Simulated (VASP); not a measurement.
These are PBE GGA, VASP's PBE PAW potentials (set 64) (plane waves; VASP) values and carry that method's errors.

Gaps are without spin-orbit coupling.

| Property | Result |
|---|---|
| volume per atom | 27.76 Å^3/atom |
| band gap (over mesh and band path) | 0.40 eV |
| smallest direct gap (over mesh and band path) | 1.11 eV |

Task: Which relaxed crystal gives these values?
A. BN, P6_3/mmc (194)
B. ZrSe2, P-3m1 (164)
C. Li2S, Fm-3m (225)
D. SiC, F-43m (216)

Result: B, ZrSe2, P-3m1 (164)
